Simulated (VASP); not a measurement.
VASP runs on CuZn (CsCl type) share one base input (PBE GGA, plane waves, VASP's PBE PAW potentials (set 64)) and change the settings named in each case.

### KPOINTS
```
Automatic mesh
0
Gamma
11 11 11
0 0 0
```

### INCAR
```
SYSTEM = CuZn
PREC = Accurate; ENCUT = 400; LREAL = .False.
LASPH = .True.
EDIFF = 1E-6; NELM = 100; ALGO = Normal
LMAXMIX = 4
ISMEAR = 1; SIGMA = 0.1
GGA = PE
ISIF = 2
LWAVE = .False.; LCHARG = .False.
```

**POSCAR**
```
CuZn
1
    2.9242930000     0.0000000000     0.0000000000
    0.0000000000     2.9565710000     0.0000000000
    0.0000000000     0.0000000000     2.9631800000
Zn Cu
1 1
Direct
  0.5000000000   0.5000000000   0.5000000000
  0.0231320000   0.0000000000   0.0000000000
```

POTCAR, in this order: Zn Cu (PBE.64 set). Program: vasp_std.

```tsv
change	E(σ→0) (eV/atom)	pressure (GPa)	largest force (eV/Å)	−TS (eV)
base run	-2.5010	1.96	0.324	-0.0006
LDAU = .TRUE., LDAUJ = 0 0, LDAUL = 2 2, LDAUTYPE = 2, LDAUU = 1.0 1.0	-2.2614	1.20	0.313	-0.0007
LDAU = .TRUE., LDAUJ = 0 0, LDAUL = 2 2, LDAUTYPE = 2, LDAUU = 2.0 2.0	-2.0326	0.25	0.303	-0.0008
LDAU = .TRUE., LDAUJ = 0 0, LDAUL = 2 2, LDAUTYPE = 2, LDAUU = 3.0 3.0	-1.8148	-0.27	0.291	-0.0008
LDAU = .TRUE., LDAUJ = 0 0, LDAUL = 2 2, LDAUTYPE = 2, LDAUU = 4.0 4.0	-1.6079	-0.78	0.279	-0.0006
LDAU = .TRUE., LDAUJ = 0 0, LDAUL = 2 2, LDAUTYPE = 2, LDAUU = 5.0 5.0	-1.4120	-1.11	0.268	-0.0004
LDAU = .TRUE., LDAUJ = 0 0, LDAUL = 2 2, LDAUTYPE = 2, LDAUU = 6.0 6.0	-1.2269	-1.70	0.256	-0.0003
LDAU = .TRUE., LDAUJ = 0 0, LDAUL = 2 2, LDAUTYPE = 2, LDAUU = 8.0 8.0	-0.8892	?	?	?
LDAU = .TRUE., LDAUJ = 0 0, LDAUL = 2 2, LDAUTYPE = 2, LDAUU = 5.0 5.0, LMAXMIX = 2	-1.4120	-1.11	0.268	-0.0004
```

Task: What belongs in the gaps?

Result: 
- LDAU = .TRUE., LDAUJ = 0 0, LDAUL = 2 2, LDAUTYPE = 2, LDAUU = 8.0 8.0, pressure (GPa): -3.03
- LDAU = .TRUE., LDAUJ = 0 0, LDAUL = 2 2, LDAUTYPE = 2, LDAUU = 8.0 8.0, largest force (eV/Å): 0.233
- LDAU = .TRUE., LDAUJ = 0 0, LDAUL = 2 2, LDAUTYPE = 2, LDAUU = 8.0 8.0, −TS (eV): -0.0001

Energies of different potentials or functionals have different zeros.  The base run's pressure lies -0.44 GPa from that at 700 eV (Pulay error).

Left out are runs that ran out of time, are held back, or changed the cell or the kind of run, fixed moments of cells without a moment, rows past the twelfth, gaps on odd meshes, pressures of charged cells and columns that move by less than the noise.

The compound is CuZn in the CsCl type structure. The cell was not relaxed at this level, it is distorted from the ideal structure. The electron count is odd and the run is not spin-polarised, which forces a metal.
